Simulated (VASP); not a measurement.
OSZICAR of a VASP run on CsZn₄P₃ (space group P4/mmm):

### OSZICAR
```
...
RMM:   5    -0.210148018499E+00    0.96017E-05   -0.29376E-06  1700   0.536E-03    0.215E-03
RMM:   6    -0.210135952926E+00    0.12066E-04   -0.24374E-06  1500   0.249E-03    0.654E-04
RMM:   7    -0.210133176989E+00    0.27759E-05   -0.10320E-06  1678   0.771E-04    0.485E-04
RMM:   8    -0.210131568143E+00    0.16088E-05   -0.33836E-07  1737   0.256E-04    0.174E-04
RMM:   9    -0.210130615327E+00    0.95282E-06   -0.73825E-08  1534   0.132E-04    0.593E-05
RMM:  10    -0.210130515009E+00    0.10032E-06   -0.47755E-08  1780   0.533E-05    0.180E-05
RMM:  11    -0.210130470381E+00    0.44628E-07   -0.23208E-08  1819   0.293E-05    0.545E-06
RMM:  12    -0.210130456535E+00    0.13846E-07   -0.97141E-09  1635   0.235E-05    0.924E-07
RMM:  13    -0.210130453963E+00    0.25729E-08   -0.19384E-09  1409   0.219E-05    0.592E-07
 Linear response progress:
  Degree of freedom:   3/  9
       N       E                     dE             d eps       ncg     rms          rms(c)
RMM:   1    -0.212183064210E+00   -0.21218E+00    0.68184E-03  2324   0.142E+00
RMM:   2    -0.210012146192E+00    0.21709E-02   -0.22103E-03  2187   0.304E-01    0.797E-02
RMM:   3    -0.209925460090E+00    0.86686E-04   -0.15808E-04  2588   0.525E-02    0.449E-02
RMM:   4    -0.209795360348E+00    0.13010E-03   -0.24198E-05  2499   0.197E-02    0.513E-03
RMM:   5    -0.209788307043E+00    0.70533E-05   -0.24394E-06  2640   0.449E-03    0.158E-03
RMM:   6    -0.209790721073E+00   -0.24140E-05   -0.62766E-07  2639   0.182E-03    0.416E-04
RMM:   7    -0.209791486544E+00   -0.76547E-06   -0.95412E-08  2667   0.541E-04    0.193E-04
RMM:   8    -0.209791751718E+00   -0.26517E-06   -0.29031E-08  2539   0.238E-04    0.392E-05
RMM:   9    -0.209791609649E+00    0.14207E-06   -0.94580E-09  2701   0.859E-05    0.168E-05
RMM:  10    -0.209791504464E+00    0.10519E-06   -0.69014E-09  2643   0.465E-05    0.391E-06
RMM:  11    -0.209791487225E+00    0.17238E-07   -0.47455E-09  2510   0.308E-05    0.143E-06
RMM:  12    -0.209791488415E+00   -0.11895E-08   -0.25267E-10  1999   0.257E-05    0.649E-07
 Linear response progress:
  Degree of freedom:   4/  9
       N       E                     dE             d eps       ncg     rms          rms(c)
RMM:   1    -0.213709553063E+00   -0.21371E+00   -0.23661E-03  2391   0.141E+00
RMM:   2    -0.210594066635E+00    0.31155E-02   -0.30889E-03  2160   0.346E-01    0.108E-01
RMM:   3    -0.210477974004E+00    0.11609E-03   -0.18582E-04  2586   0.583E-02    0.618E-02
RMM:   4    -0.210329834636E+00    0.14814E-03   -0.37272E-05  2577   0.222E-02    0.550E-03
RMM:   5    -0.210325005505E+00    0.48291E-05   -0.26529E-06  2619   0.499E-03    0.279E-03
RMM:   6    -0.210326367192E+00   -0.13617E-05   -0.76710E-07  2632   0.221E-03    0.596E-04
RMM:   7    -0.210328246496E+00   -0.18793E-05   -0.11926E-07  2672   0.725E-04    0.221E-04
RMM:   8    -0.210329144074E+00   -0.89758E-06   -0.30436E-08  2539   0.296E-04    0.629E-05
RMM:   9    -0.210329168066E+00   -0.23992E-07   -0.11253E-08  2717   0.983E-05    0.308E-05
RMM:  10    -0.210329039714E+00    0.12835E-06   -0.12641E-08  2641   0.487E-05    0.811E-06
RMM:  11    -0.210329027903E+00    0.11812E-07   -0.88788E-09  2708   0.341E-05    0.266E-06
RMM:  12    -0.210329028546E+00   -0.64304E-09   -0.41051E-09  2438   0.273E-05    0.654E-07
 Linear response progress:
  Degree of freedom:   5/  9
       N       E                     dE             d eps       ncg     rms          rms(c)
RMM:   1    -0.218218201769E+00   -0.21822E+00    0.73054E-04  2343   0.140E+00
RMM:   2    -0.215928821284E+00    0.22894E-02   -0.21442E-03  2224   0.279E-01    0.995E-02
RMM:   3    -0.215705522642E+00    0.22330E-03   -0.24874E-04  2386   0.703E-02    0.546E-02
RMM:   4    -0.215552309618E+00    0.15321E-03   -0.66118E-05  2438   0.412E-02    0.196E-02
RMM:   5    -0.215515359200E+00    0.36950E-04   -0.16594E-05  2605   0.143E-02    0.645E-03
RMM:   6    -0.215516241651E+00   -0.88245E-06   -0.68087E-07  2527   0.422E-03    0.252E-03
RMM:   7    -0.215521674728E+00   -0.54331E-05   -0.87938E-07  2400   0.246E-03    0.568E-04
RMM:   8    -0.215522352470E+00   -0.67774E-06    0.55962E-08  2699   0.676E-04    0.254E-04
RMM:   9    -0.215522217885E+00    0.13458E-06    0.46688E-08  2615   0.241E-04    0.816E-05
RMM:  10    -0.215522155022E+00    0.62863E-07   -0.97956E-08  2459   0.109E-04    0.393E-05
RMM:  11    -0.215522117789E+00    0.37233E-07   -0.58442E-08  2737   0.591E-05    0.129E-05
RMM:  12    -0.215522118818E+00   -0.10297E-08   -0.52270E-08  2740   0.418E-05    0.454E-06
 Linear response progress:
  Degree of freedom:   6/  9
       N       E                     dE             d eps       ncg     rms          rms(c)
RMM:   1    -0.522283377665E-01   -0.52228E-01    0.46439E-02  3640   0.100E+00
RMM:   2    -0.502548091270E-01    0.19735E-02   -0.44736E-03  2184   0.350E-01    0.141E-01
RMM:   3    -0.504890294010E-01   -0.23422E-03   -0.83723E-04  2527   0.114E-01    0.651E-02
RMM:   4    -0.507322283332E-01   -0.24320E-03   -0.25630E-04  2502   0.493E-02    0.168E-02
RMM:   5    -0.507430026859E-01   -0.10774E-04   -0.16860E-05  2607   0.137E-02    0.707E-03
RMM:   6    -0.507334003930E-01    0.96023E-05   -0.16443E-06  2617   0.423E-03    0.367E-03
RMM:   7    -0.507369077812E-01   -0.35074E-05   -0.20610E-07  2647   0.137E-03    0.136E-03
RMM:   8    -0.507378974865E-01   -0.98971E-06   -0.10610E-07  2704   0.420E-04    0.315E-04
RMM:   9    -0.507379322113E-01   -0.34725E-07    0.93413E-08  2681   0.137E-04    0.458E-05
RMM:  10    -0.507379351045E-01   -0.28931E-08    0.52861E-08  2724   0.537E-05    0.313E-05
 Linear response progress:
  Degree of freedom:   7/  9
       N       E                     dE             d eps       ncg     rms          rms(c)
RMM:   1    -0.652939553266E-01   -0.65294E-01    0.33504E-02  2699   0.102E+00
RMM:   2    -0.614224484169E-01    0.38715E-02   -0.30951E-03  1432   0.417E-01    0.176E-01
RMM:   3    -0.616055942604E-01   -0.18315E-03   -0.49058E-04  1630   0.141E-01    0.899E-02
RMM:   4    -0.617400626364E-01   -0.13447E-03   -0.17555E-04  1640   0.513E-02    0.282E-02
RMM:   5    -0.617443482294E-01   -0.42856E-05   -0.19208E-05  1504   0.227E-02    0.110E-02
RMM:   6    -0.617244955717E-01    0.19853E-04   -0.10266E-05  1659   0.812E-03    0.322E-03
RMM:   7    -0.617219392914E-01    0.25563E-05   -0.61199E-06  1653   0.251E-03    0.136E-03
RMM:   8    -0.617240465417E-01   -0.21073E-05   -0.14376E-06  1739   0.813E-04    0.410E-04
RMM:   9    -0.617247379655E-01   -0.69142E-06   -0.56457E-07  1589   0.357E-04    0.117E-04
RMM:  10    -0.617247410573E-01   -0.30918E-08   -0.82675E-08  1665   0.133E-04    0.449E-05
 Linear response progress:
  Degree of freedom:   8/  9
       N       E                     dE             d eps       ncg     rms          rms(c)
RMM:   1    -0.511957081462E-01   -0.51196E-01    0.64075E-02  3509   0.919E-01
RMM:   2    -0.509101119569E-01    0.28560E-03   -0.39243E-03  2170   0.318E-01    0.153E-01
RMM:   3    -0.511339360475E-01   -0.22382E-03   -0.75141E-04  2461   0.104E-01    0.727E-02
RMM:   4    -0.513979840039E-01   -0.26405E-03   -0.22972E-04  2485   0.460E-02    0.194E-02
RMM:   5    -0.514135298178E-01   -0.15546E-04   -0.16777E-05  2560   0.141E-02    0.581E-03
RMM:   6    -0.514119827165E-01    0.15471E-05   -0.11714E-06  2611   0.328E-03    0.421E-03
RMM:   7    -0.514138429423E-01   -0.18602E-05   -0.34536E-07  2599   0.107E-03    0.644E-04
RMM:   8    -0.514159281900E-01   -0.20852E-05    0.35272E-07  2581   0.529E-04    0.185E-04
RMM:   9    -0.514155955973E-01    0.33259E-06    0.49684E-08  2661   0.178E-04    0.688E-05
RMM:  10    -0.514155918488E-01    0.37485E-08   -0.42327E-08  2677   0.709E-05    0.157E-05
 Linear response progress:
  Degree of freedom:   9/  9
       N       E                     dE             d eps       ncg     rms          rms(c)
RMM:   1    -0.657338804290E-01   -0.65734E-01    0.80359E-02  2573   0.106E+00
RMM:   2    -0.625211707758E-01    0.32127E-02   -0.61068E-03  1427   0.452E-01    0.205E-01
RMM:   3    -0.623056052779E-01    0.21557E-03   -0.97039E-04  1665   0.165E-01    0.796E-02
RMM:   4    -0.624178907552E-01   -0.11229E-03   -0.17467E-04  1495   0.884E-02    0.348E-02
RMM:   5    -0.624317223307E-01   -0.13832E-04   -0.76025E-06  1691   0.198E-02    0.166E-02
RMM:   6    -0.624122887195E-01    0.19434E-04   -0.18364E-06  1452   0.160E-02    0.296E-03
RMM:   7    -0.624207090135E-01   -0.84203E-05    0.60931E-07  1466   0.508E-03    0.146E-03
RMM:   8    -0.624235434742E-01   -0.28345E-05   -0.47680E-07  1736   0.126E-03    0.440E-04
RMM:   9    -0.624222754595E-01    0.12680E-05   -0.40398E-07  1483   0.112E-03    0.179E-04
RMM:  10    -0.624227278512E-01   -0.45239E-06   -0.19289E-07  1547   0.339E-04    0.541E-05
RMM:  11    -0.624226873451E-01    0.40506E-07   -0.57097E-08  1741   0.969E-05    0.258E-05
RMM:  12    -0.624226726023E-01    0.14743E-07    0.54314E-08  1632   0.565E-05    0.542E-06
RMM:  13    -0.624226798732E-01   -0.72710E-08    0.27367E-08  1680   0.332E-05    0.324E-06
 Linear response finished
```

Which solver shows in this part of the log, and does it tell the ALGO setting?

It is RMM-DIIS, which VASP uses here for the linear-response steps. It doesn't tell the ALGO setting: the INCAR had ALGO = Normal, which uses blocked Davidson for the ground state.

Did the run converge? (The energies in these lines belong to the linear response and aren't total energies.)

The run converged. It stopped with EDIFF = 1E-8, NELM = 100 (LDA (Ceperley-Alder, Perdew-Zunger), plane waves, VASP's LDA PAW potentials (set 64)).

The structure comes from a computed database's CsZn4P3 entry; how it stands against other phases isn't given here. The cell was not relaxed at this level. The k-mesh is coarse (spacing up to 0.40 per Å, 2π included), so the numbers may not be converged in it. The run is one of a series of settings (EDIFF = 1E-8, IBRION = 8, LEPSILON = .TRUE., NSW = 1 against the base run), some of them coarse on purpose.
